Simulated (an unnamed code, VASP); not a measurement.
# Cross-check of Ni8P (P/Ni(100)) between VASP and the unnamed code, part 3 of 3

Wanted: the spread between two codes on one cell, functional and k mesh. Of the first pair: The structure shown is the start of the unnamed-code relaxation below; VASP solves that cell, so the two are compared at the walk's first step.

VASP 6.6.1 and the unnamed code.

So far. Step 5 (unnamed code: relaxation, PBE): This is the run of step 2 again, met here at its other cell.

**6. VASP: single point, PBE, relaxed atoms in a fixed cell, pair 2**

Level of this step: PBE, spin-polarised from a ferromagnetic start; plane waves and PAW (Ni, P) (VASP).

The same cell, functional, mesh and smearing now go to VASP, with its own data sets.

INCAR

```
SYSTEM = Ni8P
PREC = Accurate
ENCUT = 520
EDIFF = 1E-06
NELM = 200
ISMEAR = -1
SIGMA = 0.1
LREAL = .FALSE.
ALGO = Normal
GGA = PE
NBANDS = 119
ISPIN = 2
MAGMOM = 0.79 0.67 0.52 0.07 0.74 0.67 0.56 0.07 0.74 0.67 0.56 0.07 0.79 0.67 0.52 0.07 -0 -0
LASPH = .TRUE.
LMAXMIX = 4
LORBIT = 11
LWAVE = .FALSE.
LCHARG = .FALSE.
ISIF = 2
LDIPOL = .TRUE.
IDIPOL = 3
DIPOL = 0.5 0.5 0.487
LVHAR = .TRUE.
GGA_COMPAT = .FALSE.
NELMDL = -8
KPAR = 4
```

POSCAR

```
Ni8P
1.0
    4.9780317396      0.0000000000      0.0000000000
    0.0000000000      4.9780317396      0.0000000000
    0.0000000000      0.0000000000     24.8367041378
Ni P
16 2
Direct
    0.2500000000      0.2500000000      0.3623669208
    0.0000000000      0.0000000000      0.4332297853
    0.2500000000      0.2500000000      0.5031636386
    0.0000000000      0.0000000000      0.5767264485
    0.2500000000      0.7500000000      0.3623669208
    0.0000000000      0.5000000000      0.4332297853
    0.2500000000      0.7500000000      0.5044935324
    0.0000000000      0.5000000000      0.5767264485
    0.7500000000      0.2500000000      0.3623669208
    0.5000000000      0.0000000000      0.4332297853
    0.7500000000      0.2500000000      0.5044935324
    0.5000000000      0.0000000000      0.5767264485
    0.7500000000      0.7500000000      0.3623669208
    0.5000000000      0.5000000000      0.4332297853
    0.7500000000      0.7500000000      0.5031636386
    0.5000000000      0.5000000000      0.5767264485
    0.2500000000      0.2500000000      0.6290887692
    0.7500000000      0.7500000000      0.6290887692
```

KPOINTS

```
Automatic mesh
0
Gamma
6 6 1
0 0 0
```

The projector-augmented-wave data sets are Ni and P (PBE family, release 64).

Run with:

```sh
$ mpirun -np 4 vasp_std
```

The log of the run:

```text
[banner, memory and clock lines left out]
running    4 mpi-ranks, on    1 nodes
[...]
[... a notice as in an earlier step ...]

 LDA part: xc-table for (Slater+PW92), standard interpolation
 POSCAR, INCAR and KPOINTS ok, starting setup
[...]
entering main loop
       N       E                     dE             d eps       ncg     rms          rms(c)
DAV:   1     0.129000946827E+04    0.12900E+04   -0.72204E+04  4760   0.145E+03
DAV:   2     0.218340914568E+02   -0.12682E+04   -0.11952E+04  4760   0.334E+02
DAV:   3    -0.106490069980E+03   -0.12832E+03   -0.11637E+03  5125   0.143E+02
DAV:   4    -0.112720601217E+03   -0.62305E+01   -0.61200E+01  5320   0.308E+01
[...]
DAV:  45    -0.958213679078E+02   -0.11611E-04   -0.67596E-07  3545   0.302E-03    0.284E-03
DAV:  46    -0.958213730323E+02   -0.51245E-05   -0.23763E-07  3311   0.129E-03    0.180E-03
DAV:  47    -0.958213739587E+02   -0.92639E-06   -0.63230E-08  3169   0.115E-03
   1 F= -.95821374E+02 E0= -.95401513E+02  d E =-.839722E+00  mag=     7.4906
```

OUTCAR, selected parts (step 6):

```text
  Total       -3.0180025     -3.0180025     -2.3648160      0.0000000      0.0000000      0.0000000
  in kB       -7.8563511     -7.8563511     -6.1560005      0.0000000      0.0000000      0.0000000
  external PRESSURE =      -7.2895676 kB  Pullay stress =       0.0000000 kB

 POSITION                                       TOTAL-FORCE (eV/Angst)
 -----------------------------------------------------------------------------------
      1.24451      1.24451      9.00000        -0.000000     -0.000000      0.312468
      0.00000      0.00000     10.76000         0.000000      0.000000     -0.333292
      1.24451      1.24451     12.49693         0.000000      0.000000      0.001238
      0.00000      0.00000     14.32398         0.000000      0.000000     -0.006897
      1.24451      3.73352      9.00000        -0.000000      0.000000      0.352534
      0.00000      2.48902     10.76000         0.000000      0.000000     -0.333292
      1.24451      3.73352     12.52996         0.000000      0.000000      0.009544
      0.00000      2.48902     14.32398         0.000000      0.000000     -0.006897
      3.73352      1.24451      9.00000        -0.000000      0.000000      0.352534
      2.48902      0.00000     10.76000         0.000000      0.000000     -0.333292
      3.73352      1.24451     12.52996        -0.000000     -0.000000      0.009544
      2.48902      0.00000     14.32398         0.000000      0.000000     -0.006897
      3.73352      3.73352      9.00000        -0.000000     -0.000000      0.312468
      2.48902      2.48902     10.76000         0.000000      0.000000     -0.333292
[...]
-----------------------------------------------------------------------------------
    total drift:                               -0.000000      0.000000     -0.000106

  FREE ENERGIE OF THE ION-ELECTRON SYSTEM (eV)
  ---------------------------------------------------
  free  energy   TOTEN  =       -95.8213739587 eV

  energy  without entropy=      -94.9816516084  energy(sigma->0) =      -95.40151278

 magnetization (x)
# of ion       s       p       d       tot
------------------------------------------
    1        0.001  -0.018   0.770   0.753
    2       -0.006  -0.022   0.653   0.626
    3       -0.005  -0.016   0.505   0.484
    4       -0.001  -0.010   0.070   0.059
    5       -0.006  -0.017   0.730   0.707
    6       -0.006  -0.022   0.653   0.626
    7       -0.004  -0.015   0.542   0.522
    8       -0.001  -0.010   0.070   0.059
    9       -0.006  -0.017   0.730   0.707
   10       -0.006  -0.022   0.653   0.626
   11       -0.004  -0.015   0.542   0.522
   12       -0.001  -0.010   0.070   0.059
   13        0.001  -0.018   0.770   0.753
[...]
--------------------------------------------------
tot         -0.052  -0.265   7.986   7.668

[... 2 parts as in an earlier step ...]

[... 1 further part left out ...]
[key lines of the parts left out:]
E-fermi :  -0.2212
```

**7. Differences**

What differs besides the data sets and the points named for the pairs above, as far as they apply: the data sets hold 298 valence electrons in the unnamed code (on its default PAW (the set named soft_2) files) and 170 in VASP; site moments are counted in spheres of each program's own size. Total energies have different zeros and are not compared.

Compared:

| quantity | unnamed code | VASP | difference |
| --- | --- | --- | --- |
| total moment (μB) | 7.71 | 7.49 | +0.22 |
| moment on Ni1 (μB) | 0.79 | 0.75 | +0.04 |
| moment on Ni13 (μB) | 0.79 | 0.75 | +0.04 |
| moment on Ni9 (μB) | 0.74 | 0.71 | +0.03 |
| moment on Ni5 (μB) | 0.74 | 0.71 | +0.03 |
| moment on Ni10 (μB) | 0.67 | 0.63 | +0.05 |
| moment on Ni14 (μB) | 0.67 | 0.63 | +0.05 |
| moment on Ni6 (μB) | 0.67 | 0.63 | +0.05 |
| moment on Ni2 (μB) | 0.67 | 0.63 | +0.05 |
| work function, lower of the two faces (eV) | 4.89 | 4.87 | +0.02 |
| work function, higher of the two faces (eV) | 5.05 | 5.04 | 0.00 |

Forces on 7 of the 18 atoms, those with the largest forces and the largest differences (eV/Å; atoms numbered as in POSCAR):

| atom | unnamed code x, y, z | VASP x, y, z |
| --- | --- | --- |
| Ni2 | 0.000, 0.000, -0.341 | 0.000, 0.000, -0.333 |
| Ni5 | 0.000, 0.000, 0.363 | 0.000, 0.000, 0.353 |
| Ni6 | 0.000, 0.000, -0.341 | 0.000, 0.000, -0.333 |
| Ni9 | 0.000, 0.000, 0.363 | 0.000, 0.000, 0.353 |
| Ni10 | 0.000, 0.000, -0.341 | 0.000, 0.000, -0.333 |
| Ni13 | 0.000, 0.000, 0.319 | 0.000, 0.000, 0.312 |
| Ni14 | 0.000, 0.000, -0.341 | 0.000, 0.000, -0.333 |

The forces differ by 4.2 meV/Å r.m.s., which is 3.3 % of the r.m.s. force of 0.128 eV/Å (both taken over all components). Where the cell holds vacuum, a pressure given here is an average over it and none of the material.

**8. Results**

| Item | Value |
| --- | --- |
| r.m.s. force difference (single point, PBE, start cell, pair 1) | 0.68 % of the r.m.s. force |
| r.m.s. force difference (single point, PBE, relaxed atoms in a fixed cell, pair 2) | 4.2 meV/Å |

What this shows: The r.m.s. force difference is 4.2 meV/Å (single point, PBE, relaxed atoms in a fixed cell, pair 2), within the 12 meV/Å picked in this series as the mark of a large difference. The data sets hold unlike numbers of valence electrons (298 in the unnamed code and 170 in VASP), so part of the differences may come from the potentials. How closely two codes agree says nothing of how well the functional describes the real material.

[Lines on the potential files, build, host, timing and source positions are cut from VASP's logs without a mark.]

[Logs are printed without paths, hosts, clocks, repeated set-up lines and the standing remarks that a program may print on its own settings, such as how far it seeks lower states.]

[Hosts, paths, dates, database ids (printed as entryN), source tags and the programs' standing remarks are cut or masked in the printed files.]

[VASP runs that did not converge can be left out without a line of their own.]
